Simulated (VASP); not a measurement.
Method: LDA (Ceperley-Alder, Perdew-Zunger), VASP's LDA PAW potentials (set 64) (plane waves; VASP). Each cell was relaxed at this level.

Q: Which of these has an unstable (imaginary) mode at Γ?
A. Pb2SeS, P4/mmm (123)
B. AlN, P6_3/mmc (194)
C. PbClF, P2_1 (4)
D. MgSe, F-43m (216)

A: C, PbClF, P2_1 (4). Its optical Γ-point modes are 63i, 47i, 45, 49, 63, 65, 78, 102, 118, 132, 196, 203, 205, 216, 219 cm⁻¹.
